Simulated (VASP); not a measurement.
OSZICAR of a VASP run on Ga$_{36}$HN$_{36}$:

OSZICAR:
```
...
RMM:   7    -0.433734098600E+03   -0.37596E-05   -0.49225E-05   570   0.136E-02
   4 F= -.43373410E+03 E0= -.43373410E+03  d E =-.293397E-01  mag=     1.0000
       N       E                     dE             d eps       ncg     rms          rms(c)
DAV:   1    -0.433734333951E+03   -0.23911E-03   -0.54620E-02   864   0.595E-01    0.477E-02
RMM:   2    -0.433734405232E+03   -0.71281E-04   -0.10665E-03   728   0.721E-02    0.229E-02
RMM:   3    -0.433734403698E+03    0.15340E-05   -0.14801E-04   748   0.256E-02    0.155E-02
RMM:   4    -0.433734396975E+03    0.67234E-05   -0.39654E-05   564   0.126E-02
   5 F= -.43373440E+03 E0= -.43373440E+03  d E =-.296381E-01  mag=     1.0000
       N       E                     dE             d eps       ncg     rms          rms(c)
DAV:   1    -0.433742345556E+03   -0.79419E-02   -0.11792E+00   728   0.275E+00    0.192E-01
RMM:   2    -0.433743794385E+03   -0.14488E-02   -0.19541E-02   728   0.309E-01    0.883E-02
RMM:   3    -0.433744014799E+03   -0.22041E-03   -0.33834E-03   800   0.118E-01    0.653E-02
RMM:   4    -0.433743915062E+03    0.99737E-04   -0.49003E-04   732   0.504E-02    0.301E-02
RMM:   5    -0.433743935461E+03   -0.20399E-04   -0.18915E-04   732   0.300E-02    0.122E-02
RMM:   6    -0.433743936735E+03   -0.12747E-05   -0.44634E-05   531   0.129E-02
   6 F= -.43374394E+03 E0= -.43374394E+03  d E =-.953976E-02  mag=     1.0000
       N       E                     dE             d eps       ncg     rms          rms(c)
DAV:   1    -0.433745101709E+03   -0.11662E-02   -0.40762E-01   768   0.162E+00    0.114E-01
RMM:   2    -0.433745617750E+03   -0.51604E-03   -0.68636E-03   728   0.184E-01    0.530E-02
RMM:   3    -0.433745698641E+03   -0.80891E-04   -0.12060E-03   803   0.701E-02    0.394E-02
RMM:   4    -0.433745663719E+03    0.34922E-04   -0.17310E-04   732   0.300E-02    0.182E-02
RMM:   5    -0.433745671148E+03   -0.74297E-05   -0.66295E-05   661   0.178E-02
   7 F= -.43374567E+03 E0= -.43374567E+03  d E =-.112742E-01  mag=     1.0000
       N       E                     dE             d eps       ncg     rms          rms(c)
DAV:   1    -0.433748581450E+03   -0.29177E-02   -0.87331E-01   728   0.239E+00    0.179E-01
RMM:   2    -0.433749826064E+03   -0.12446E-02   -0.15898E-02   728   0.279E-01    0.789E-02
RMM:   3    -0.433750055503E+03   -0.22944E-03   -0.27597E-03   800   0.106E-01    0.596E-02
RMM:   4    -0.433749970997E+03    0.84507E-04   -0.37129E-04   735   0.444E-02    0.298E-02
RMM:   5    -0.433749985722E+03   -0.14725E-04   -0.17629E-04   727   0.290E-02    0.108E-02
RMM:   6    -0.433749987064E+03   -0.13426E-05   -0.41201E-05   519   0.124E-02
   8 F= -.43374999E+03 E0= -.43374999E+03  d E =-.431592E-02  mag=     1.0000
       N       E                     dE             d eps       ncg     rms          rms(c)
DAV:   1    -0.433750055392E+03   -0.69671E-04   -0.37377E-02   840   0.494E-01    0.377E-02
RMM:   2    -0.433750112401E+03   -0.57008E-04   -0.70239E-04   728   0.588E-02    0.174E-02
RMM:   3    -0.433750123231E+03   -0.10830E-04   -0.12353E-04   683   0.225E-02    0.129E-02
RMM:   4    -0.433750119602E+03    0.36289E-05   -0.17638E-05   449   0.970E-03
   9 F= -.43375012E+03 E0= -.43375012E+03  d E =-.444845E-02  mag=     1.0000
       N       E                     dE             d eps       ncg     rms          rms(c)
DAV:   1    -0.433751768491E+03   -0.16453E-02   -0.69137E-01   728   0.211E+00    0.159E-01
RMM:   2    -0.433752855929E+03   -0.10874E-02   -0.12235E-02   728   0.242E-01    0.658E-02
RMM:   3    -0.433753120571E+03   -0.26464E-03   -0.20946E-03   793   0.928E-02    0.494E-02
RMM:   4    -0.433753077414E+03    0.43156E-04   -0.25210E-04   755   0.363E-02    0.282E-02
RMM:   5    -0.433753077941E+03   -0.52633E-06   -0.13172E-04   722   0.250E-02    0.807E-03
RMM:   6    -0.433753079955E+03   -0.20148E-05   -0.23792E-05   469   0.104E-02
  10 F= -.43375308E+03 E0= -.43375308E+03  d E =-.296035E-02  mag=     1.0000
       N       E                     dE             d eps       ncg     rms          rms(c)
DAV:   1    -0.433753093264E+03   -0.15324E-04   -0.14722E-01   768   0.975E-01    0.741E-02
RMM:   2    -0.433753330906E+03   -0.23764E-03   -0.26562E-03   728   0.113E-01    0.310E-02
RMM:   3    -0.433753389055E+03   -0.58149E-04   -0.45981E-04   802   0.433E-02    0.235E-02
RMM:   4    -0.433753379362E+03    0.96935E-05   -0.52832E-05   587   0.168E-02
  11 F= -.43375338E+03 E0= -.43375338E+03  d E =-.325976E-02  mag=     1.0000
       N       E                     dE             d eps       ncg     rms          rms(c)
DAV:   1    -0.433753964266E+03   -0.57521E-03   -0.45819E-01   728   0.171E+00    0.146E-01
RMM:   2    -0.433754769142E+03   -0.80488E-03   -0.89609E-03   728   0.209E-01    0.621E-02
RMM:   3    -0.433755008393E+03   -0.23925E-03   -0.15266E-03   791   0.790E-02    0.438E-02
RMM:   4    -0.433754977099E+03    0.31293E-04   -0.19108E-04   740   0.313E-02    0.243E-02
RMM:   5    -0.433754980225E+03   -0.31257E-05   -0.10272E-04   699   0.215E-02    0.730E-03
RMM:   6    -0.433754981814E+03   -0.15893E-05   -0.18841E-05   462   0.920E-03
  12 F= -.43375498E+03 E0= -.43375498E+03  d E =-.160245E-02  mag=     1.0000
       N       E                     dE             d eps       ncg     rms          rms(c)
DAV:   1    -0.433754983271E+03   -0.30463E-05   -0.32851E-04   792   0.454E-02    0.422E-03
RMM:   2    -0.433754983622E+03   -0.35070E-06   -0.54386E-06   439   0.530E-03    0.171E-03
RMM:   3    -0.433754983648E+03   -0.25546E-07   -0.55254E-07   299   0.199E-03    0.962E-04
RMM:   4    -0.433754983619E+03    0.28493E-07   -0.21207E-07   171   0.143E-03
  13 F= -.43375498E+03 E0= -.43375498E+03  d E =-.160426E-02  mag=     1.0000
       N       E                     dE             d eps       ncg     rms          rms(c)
DAV:   1    -0.433755317790E+03   -0.33414E-03   -0.26424E-01   752   0.129E+00    0.115E-01
RMM:   2    -0.433755801759E+03   -0.48397E-03   -0.53710E-03   728   0.160E-01    0.485E-02
RMM:   3    -0.433755942707E+03   -0.14095E-03   -0.87773E-04   790   0.596E-02    0.348E-02
RMM:   4    -0.433755921135E+03    0.21571E-04   -0.11518E-04   731   0.238E-02    0.194E-02
RMM:   5    -0.433755923000E+03   -0.18642E-05   -0.65352E-05   659   0.166E-02
  14 F= -.43375592E+03 E0= -.43375592E+03  d E =-.939380E-03  mag=     1.0000
       N       E                     dE             d eps       ncg     rms          rms(c)
DAV:   1    -0.433755924053E+03   -0.29178E-05   -0.63334E-05   760   0.203E-02    0.431E-03
RMM:   2    -0.433755924265E+03   -0.21170E-06   -0.28665E-06   438   0.434E-03    0.224E-03
RMM:   3    -0.433755924324E+03   -0.58782E-07   -0.42731E-07   263   0.191E-03    0.132E-03
RMM:   4    -0.433755924340E+03   -0.16465E-07   -0.61728E-08   124   0.144E-03
  15 F= -.43375592E+03 E0= -.43375592E+03  d E =-.940721E-03  mag=     1.0000
       N       E                     dE             d eps       ncg     rms          rms(c)
DAV:   1    -0.433756119394E+03   -0.19507E-03   -0.18780E-01   752   0.108E+00    0.101E-01
RMM:   2    -0.433756518781E+03   -0.39939E-03   -0.40529E-03   728   0.137E-01    0.424E-02
RMM:   3    -0.433756660440E+03   -0.14166E-03   -0.69704E-04   801   0.510E-02    0.301E-02
RMM:   4    -0.433756647079E+03    0.13361E-04   -0.73221E-05   663   0.192E-02    0.170E-02
RMM:   5    -0.433756647215E+03   -0.13530E-06   -0.50051E-05   637   0.147E-02
  16 F= -.43375665E+03 E0= -.43375665E+03  d E =-.722875E-03  mag=     1.0000
       N       E                     dE             d eps       ncg     rms          rms(c)
DAV:   1    -0.433756647890E+03   -0.81057E-06   -0.58695E-04   840   0.600E-02    0.774E-03
RMM:   2    -0.433756649428E+03   -0.15383E-05   -0.20936E-05   459   0.995E-03    0.346E-03
RMM:   3    -0.433756650016E+03   -0.58804E-06   -0.32300E-06   412   0.388E-03    0.247E-03
RMM:   4    -0.433756649977E+03    0.39232E-07   -0.49102E-07   222   0.176E-03
  17 F= -.43375665E+03 E0= -.43375665E+03  d E =-.725637E-03  mag=     1.0000
       N       E                     dE             d eps       ncg     rms          rms(c)
DAV:   1    -0.433756773103E+03   -0.12309E-03   -0.13350E-01   740   0.901E-01    0.901E-02
RMM:   2    -0.433757060261E+03   -0.28716E-03   -0.29196E-03   728   0.116E-01    0.380E-02
RMM:   3    -0.433757170362E+03   -0.11010E-03   -0.48820E-04   798   0.432E-02    0.260E-02
RMM:   4    -0.433757159684E+03    0.10678E-04   -0.57663E-05   581   0.166E-02    0.144E-02
RMM:   5    -0.433757160319E+03   -0.63577E-06   -0.36938E-05   556   0.121E-02
  18 F= -.43375716E+03 E0= -.43375716E+03  d E =-.510342E-03  mag=     1.0000
       N       E                     dE             d eps       ncg     rms          rms(c)
DAV:   1    -0.433757163250E+03   -0.35668E-05   -0.94819E-04   848   0.761E-02    0.765E-03
RMM:   2    -0.433757165187E+03   -0.19362E-05   -0.18128E-05   449   0.917E-03    0.324E-03
RMM:   3    -0.433757165831E+03   -0.64470E-06   -0.20825E-06   381   0.341E-03    0.174E-03
RMM:   4    -0.433757165728E+03    0.10310E-06   -0.37184E-07   183   0.165E-03
  19 F= -.43375717E+03 E0= -.43375717E+03  d E =-.515751E-03  mag=     1.0000
       N       E                     dE             d eps       ncg     rms          rms(c)
DAV:   1    -0.433757153553E+03    0.12278E-04   -0.11834E-01   752   0.840E-01    0.881E-02
RMM:   2    -0.433757436660E+03   -0.28311E-03   -0.27490E-03   728   0.111E-01    0.370E-02
RMM:   3    -0.433757545999E+03   -0.10934E-03   -0.46432E-04   809   0.413E-02    0.255E-02
RMM:   4    -0.433757537118E+03    0.88812E-05   -0.47062E-05   541   0.153E-02
  20 F= -.43375754E+03 E0= -.43375754E+03  d E =-.371389E-03  mag=     1.0000
```

### Question
Which electronic solver shows in the log?

### Answer
Each ionic step opens with blocked Davidson (DAV) and goes on with RMM-DIIS (RMM), the pattern of ALGO = Fast, which the INCAR had.

### Question
How was spin treated?

### Answer
Collinear spin (ISPIN = 2): the summary line carries one mag value, 1.00 μB in the cell.

### Question
Can the final energy be trusted as converged?

### Answer
The run converged. It stopped with EDIFF = 1E-5, NELM = 100, NSW = 60 and EDIFFG = -0.03 after 20 ionic steps (PBE GGA, plane waves, VASP's PBE PAW potentials (set 64)).  The supercell is sampled at Γ alone, which is coarse: total energies, pressure and levels can be off, energies of defects by several tenths of an eV.

The cell is a supercell with a defect, built from GaN (wurtzite): H_i. The total moment is imposed (NUPDOWN = 1). With an odd number of electrons (289) this is the smallest moment with whole occupations; the run doesn't test higher spin states.
